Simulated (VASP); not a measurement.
# Ca2SiSe4 (P4/mmm) in VASP: relaxation of cell and atoms with PBE

Aim: the relaxation of cell and atoms of Ca2SiSe4 with PBE.

Everything below comes from runs of VASP 6.6.1. Logs are shortened: lines on timing, memory, paths and dates and some standing lists are left out, and cuts for length are marked.

## Step 1: The cell of the first run

The structure is tetragonal, space group P4/mmm (No. 123). Conventional cell: a = 6.693 Å, b = 6.693 Å, c = 3.834 Å, α = 90.00°, β = 90.00°, γ = 90.00°. Within 4.0 Å of Ca (site symmetry mmm) lie 8 Se at 3.05 Å and 2 Si at 3.35 Å and 2 Ca at 3.83 Å. Within 4.0 Å of Si (site symmetry 4/mmm) lie 8 Se at 3.02 Å and 4 Ca at 3.35 Å and 2 Si at 3.83 Å. Se (site symmetry m2m) has 2 Si at 3.02 Å and 4 Ca at 3.05 Å and 6 Se at 3.30 to 3.83 Å within 4.0 Å.

The cell was generated, and may not be a known phase.

## Step 2: Relaxation of cell and atoms, PBE

File INCAR:

```
PREC = Accurate
ENCUT = 600
EDIFF = 1E-7
ISMEAR = 0
SIGMA = 0.1
LREAL = False
LASPH = True
NELM = 100
ALGO = Normal
ISIF = 3
LWAVE = False
LCHARG = False
GGA = PE
IBRION = 2
NSW = 100
EDIFFG = -0.01
```

File KPOINTS:

```
regular mesh
0
Gamma
  6 6 10
```

File POSCAR:

```
Ca2SiSe4
1.0
    6.6930333222      0.0000000000      0.0000000000
    0.0000000000      6.6930333222      0.0000000000
    0.0000000000      0.0000000000      3.8340581276
Ca Si Se
2 1 4
Direct
    0.0000000000      0.5000000000      0.5000000000
    0.5000000000      0.0000000000      0.5000000000
    0.5000000000      0.5000000000      0.5000000000
    0.2535593730      0.2535593730      0.0000000000
    0.7464406270      0.7464406270      0.0000000000
    0.7464406270      0.2535593730      0.0000000000
    0.2535593730      0.7464406270      0.0000000000
```

Potentials or basis: VASP PAW PBE potentials, release 64 (Ca_sv, Si, Se).

Launch:

```sh
> cat potpaw_PBE.64/Ca_sv/POTCAR potpaw_PBE.64/Si/POTCAR potpaw_PBE.64/Se/POTCAR > POTCAR
> mpirun -np 1 vasp_std > vasp.out
```

OUTCAR:

```text
PREC = Accurate
   ENCUT = 600
   EDIFF = 1E-7
   ISMEAR = 0
   LREAL = False
   LASPH = True
   NELM = 100
   ISIF = 3
   GGA = PE
   IBRION = 2
   NSW = 100
   EDIFFG = -0.01

 ion  position               nearest neighbor table
   1  0.000  0.500  0.500-
   2  0.500  0.000  0.500-
   3  0.500  0.500  0.500-
   4  0.254  0.254  0.000-
   5  0.746  0.746  0.000-
   6  0.746  0.254  0.000-
   7  0.254  0.746  0.000-

  LATTYP: Found a simple tetragonal cell.
 ALAT       =     6.6930333222
 C/A-ratio  =     0.5728431255

  Lattice vectors:

 A1 = (   6.6930333222,   0.0000000000,   0.0000000000)
 A2 = (   0.0000000000,   6.6930333222,   0.0000000000)
 A3 = (   0.0000000000,   0.0000000000,   3.8340581276)

Analysis of symmetry for initial positions (statically):
=====================================================================
 Subroutine PRICEL returns:
 Original cell was already a primitive cell.

 Routine SETGRP: Setting up the symmetry group for a
 simple tetragonal supercell.

 Subroutine GETGRP returns: Found 16 space group operations
 (whereof 16 operations were pure point group operations)
 out of a pool of 16 trial point group operations.

The static configuration has the point symmetry D_4h.

Analysis of symmetry for dynamics (positions and initial velocities):
=====================================================================
 Subroutine PRICEL returns:
 Original cell was already a primitive cell.

 Routine SETGRP: Setting up the symmetry group for a
 simple tetragonal supercell.

 Subroutine GETGRP returns: Found 16 space group operations
 (whereof 16 operations were pure point group operations)
 out of a pool of 16 trial point group operations.

The dynamic configuration has the point symmetry D_4h.

 Subroutine INISYM returns: Found 16 space group operations
 (whereof 16 operations are pure point group operations),
 and found     1 'primitive' translations

----------------------------------------------------------------------------------------

                                     Primitive cell

  volume of cell :     171.7531

  direct lattice vectors                    reciprocal lattice vectors
     6.693033322  0.000000000  0.000000000     0.149409087  0.000000000  0.000000000
     0.000000000  6.693033322  0.000000000     0.000000000  0.149409087  0.000000000
     0.000000000  0.000000000  3.834058128     0.000000000  0.000000000  0.260820250

  length of vectors
     6.693033322  6.693033322  3.834058128     0.149409087  0.149409087  0.260820250

  position of ions in fractional coordinates (direct lattice)
     0.000000000  0.500000000  0.500000000
     0.500000000  0.000000000  0.500000000
     0.500000000  0.500000000  0.500000000
     0.253559373  0.253559373  0.000000000
     0.746440627  0.746440627  0.000000000
     0.746440627  0.253559373  0.000000000
     0.253559373  0.746440627  0.000000000

  ion indices of the primitive-cell ions
   primitive index   ion index
                 1           1
                 2           2
                 3           3
                 4           4
                 5           5
                 6           6
                 7           7

----------------------------------------------------------------------------------------

 KPOINTS: regular mesh

Automatic generation of k-mesh.
 Grid dimensions read from file:
 generate k-points for:    6    6   10

 Generating k-lattice:

  Cartesian coordinates                     Fractional coordinates (reciprocal lattice)
     0.024901515  0.000000000  0.000000000     0.166666667  0.000000000  0.000000000
     0.000000000  0.024901515  0.000000000     0.000000000  0.166666667  0.000000000
     0.000000000  0.000000000  0.026082025     0.000000000  0.000000000  0.100000000

  Length of vectors
     0.024901515  0.024901515  0.026082025

  Shift w.r.t. Gamma in fractional coordinates (k-lattice)
     0.000000000  0.000000000  0.000000000

 Subroutine IBZKPT returns following result:
 ===========================================

 Found     60 irreducible k-points:

 Following reciprocal coordinates:
            Coordinates               Weight
  0.000000  0.000000  0.000000      1.000000
  0.166667  0.000000  0.000000      4.000000
  0.333333  0.000000  0.000000      4.000000
  0.500000  0.000000  0.000000      2.000000
  0.166667  0.166667  0.000000      4.000000
  0.333333  0.166667  0.000000      8.000000
[... 16 lines left out ...]
  0.333333  0.000000  0.200000      8.000000
  0.500000  0.000000  0.200000      4.000000
 [... further k-points ...]
   k-points           NKPTS =     60   k-points in BZ     NKDIM =     60   number of bands    NBANDS=     28
   number of dos      NEDOS =    301   number of ions     NIONS =      7
   total plane-waves  NPLWV =  93312
   dimension x,y,z NGX =    54 NGY =   54 NGZ =   32
   dimension x,y,z NGXF=   108 NGYF=  108 NGZF=   64
   ions per type =               2   1   4
   NGX,Y,Z   is equivalent  to a cutoff of  13.41, 13.41, 13.88 a.u.
   NGXF,Y,Z  is equivalent  to a cutoff of  26.83, 26.83, 27.75 a.u.
 SYSTEM =  unknown system
   PREC   = accura    normal or accurate (medium, high low for compatibility)
   ISTART =      0    job   : 0-new  1-cont  2-samecut
   ICHARG =      2    charge: 1-file 2-atom 10-const
   ISPIN  =      1    spin polarized calculation?
   LNONCOLLINEAR =      F non collinear calculations
   LSORBIT =      F    spin-orbit coupling
   LASPH  =      T    aspherical Exc in radial PAW
   ENCUT  =  600.0 eV  44.10 Ry    6.64 a.u.  13.37 13.37  7.66*2*pi/ulx,y,z
   NELM   =    100;   NELMIN=  2; NELMDL= -5     # of ELM steps
   EDIFF  = 0.1E-06   stopping-criterion for ELM
   LREAL  =      F    real-space projection
   EDIFFG = -.1E-01   stopping-criterion for IOM
   NSW    =    100    number of steps for IOM
   IBRION =      2    ionic relax: 0-MD 1-quasi-New 2-CG
   NFREE  =      1    steps in history (QN), initial steepest desc. (CG)
   ISIF   =      3    stress and relaxation
   ISYM   =      2    0-nonsym 1-usesym 2-fastsym
   POTIM  = 0.5000    time-step for ionic-motion
   TEBEG  =    0.0;   TEEND  =   0.0 temperature during run
   PSTRESS=    0.0 pullay stress
   NELECT =      48.0000    total number of electrons
   NUPDOWN=      -1.0000    fix difference up-down
   EMIN   =  10.00;   EMAX   =-10.00  energy-range for DOS
   EFERMI =   0.00;   METHOD = LEGACY
   ISMEAR =     0;   SIGMA  =   0.10  broadening in eV -4-tet -1-fermi 0-gaus
   EFERMI_NEDOS =   21; number of points for ismear=-14 and -15
   IALGO  =     38    algorithm
   IMIX   =      4    mixing-type and parameters
     AMIX     =   0.40;   BMIX     =  1.00
     AMIX_MAG =   1.60;   BMIX_MAG =  1.00
  volume/ion in A,a.u.               =      24.54       165.58
  Fermi-wavevector in a.u.,A,eV,Ry     =   1.070337  2.022643 15.587111  1.145620
  Thomas-Fermi vector in A             =   2.206044
   LORBIT       =      0    0 simple, 1 ext, 2 COOP (PROOUT), +10 PAW based schemes
   GGA     = PE    functional components
   LHFCALC =     F    Hartree Fock is set to
   AEXX    =    0.0000 exact exchange contribution
   IVDW    =     0    specifies the selected vdW correction
   LEPSILON=     F    determine dielectric tensor
   LRPA    =     F    only Hartree local field effects (RPA)
 conjugate gradient relaxation of ions
 non-spin polarized calculation
 Gauss-broadening in eV      SIGMA  =   0.10
  energy-cutoff  :      600.00
  volume of cell :      171.75
 maximum number of plane-waves:      5761
 NGX is ok and might be reduce to    54
   NGX = 27   NGY = 27   NGZ = 15

--------------------------------------- Ionic step        1  -------------------------------------------

 number of electron      48.0000000 magnetization

 Free energy of the ion-electron system (eV)
  ---------------------------------------------------
  ext. energy  EPLUGINS =         0.00000000
  ---------------------------------------------------
  free energy    TOTEN  =       -28.63305086 eV

  energy without entropy =      -28.61361867  energy(sigma->0) =      -28.62333477

------------------------ aborting loop because EDIFF is reached ----------------------------------------

  FORCE on cell =-STRESS in cart. coord.  units (eV):
  Direction    XX          YY          ZZ          XY          YZ          ZX
  --------------------------------------------------------------------------------------
  -------------------------------------------------------------------------------------
  Total        0.3725702      0.3725702     -0.5511864      0.0000000      0.0000000      0.0000000
  in kB        3.4754736      3.4754736     -5.1416723      0.0000000      0.0000000      0.0000000
  external PRESSURE =       0.6030916 kB  Pullay stress =       0.0000000 kB
[... 313 lines left out ...]
  energy  without entropy=      -28.6299077221  energy(sigma->0) =      -28.64062039

--------------------------------------- Ionic step        9  -------------------------------------------

 number of electron      47.9999991 magnetization

 Free energy of the ion-electron system (eV)
  ---------------------------------------------------
  ext. energy  EPLUGINS =         0.00000000
  ---------------------------------------------------
  free energy    TOTEN  =       -28.65169914 eV

  energy without entropy =      -28.63010054  energy(sigma->0) =      -28.64089984

 E-fermi :   3.4398     XC(G=0):  -9.2809

 val. band max:        3.4322734671   @ k =   0.3333   0.0000   0.2000
 cond. band min:       3.4484319389   @ k =   0.1667   0.0000   0.4000
 fundamental gap:      0.0161584718
 Fermi energy:         3.4398015925

 k-point     1 :       0.0000    0.0000    0.0000
  band No.  band energies     occupation
      1     -37.0514      2.00000
      2     -37.0506      2.00000
      3     -18.1246      2.00000
      4     -18.1246      2.00000
      5     -18.0795      2.00000
      6     -18.0795      2.00000
[... 733 lines left out ...]
     27       5.7720      0.00000
     28       6.7259      0.00000

 [... further k-points ...]

------------------------ aborting loop because EDIFF is reached ----------------------------------------

  FORCE on cell =-STRESS in cart. coord.  units (eV):
  Direction    XX          YY          ZZ          XY          YZ          ZX
  --------------------------------------------------------------------------------------
  -------------------------------------------------------------------------------------
  Total        0.0006604      0.0006604     -0.0170253      0.0000000      0.0000000      0.0000000
  in kB        0.0061104      0.0061104     -0.1575230      0.0000000      0.0000000      0.0000000
  external PRESSURE =      -0.0484341 kB  Pullay stress =       0.0000000 kB
[... 22 lines left out ...]
  FREE ENERGIE OF THE ION-ELECTRON SYSTEM (eV)
  ---------------------------------------------------
  free  energy   TOTEN  =       -28.6516991353 eV

  energy  without entropy=      -28.6301005448  energy(sigma->0) =      -28.64089984

 reached required accuracy - stopping structural energy minimisation
```

It took 32 min on 1 thread of Intel Xeon Platinum 8488C (Sapphire Rapids), shared host; peak memory 0.55 GiB.

Results:

```
Free energy                           : -28.6517 eV
Relaxed volume                        : 24.74 Å³/atom
Relaxed cell                          : a = 6.789 Å, b = 6.789 Å, c = 3.757 Å, α = 90.00°, β = 90.00°, γ = 90.00°
Space group after relaxing (to 0.1 Å) : P4/mmm (No. 123)
Energy gained by relaxing             : 2.7 meV/atom
Ionic steps                           : 9
Pressure after relaxing               : 0.0 GPa
Band gap on the k mesh                : zero (bands 24 and 25 overlap by 1.82 eV)
```

Step by step:
```tsv
step	energy change (eV)	largest force (eV/Å)	pressure (GPa)	volume (Å³)
1	0.0000	0.1111	0.06	171.75
2	-0.0057	0.0972	0.04	171.98
3	-0.0158	0.0627	-0.03	172.64
4	-0.0105	0.0353	-0.16	173.82
5	-0.0175	0.0444	-0.08	173.08
6	-0.0176	0.0460	-0.07	173.03
7	-0.0183	0.0122	0.12	172.53
8	-0.0183	0.0126	0.12	172.54
9	-0.0186	0.0003	0.00	173.17
```

Final structure:
```
CELL_PARAMETERS angstrom
6.78863 0.00000 0.00000
0.00000 6.78863 0.00000
0.00000 0.00000 3.75747
ATOMIC_POSITIONS crystal
Ca 0.00000 0.50000 0.50000
Ca 0.50000 0.00000 0.50000
Si 0.50000 0.50000 0.50000
Se 0.25795 0.25795 0.00000
Se 0.74205 0.74205 0.00000
Se 0.74205 0.25795 0.00000
Se 0.25795 0.74205 0.00000
```
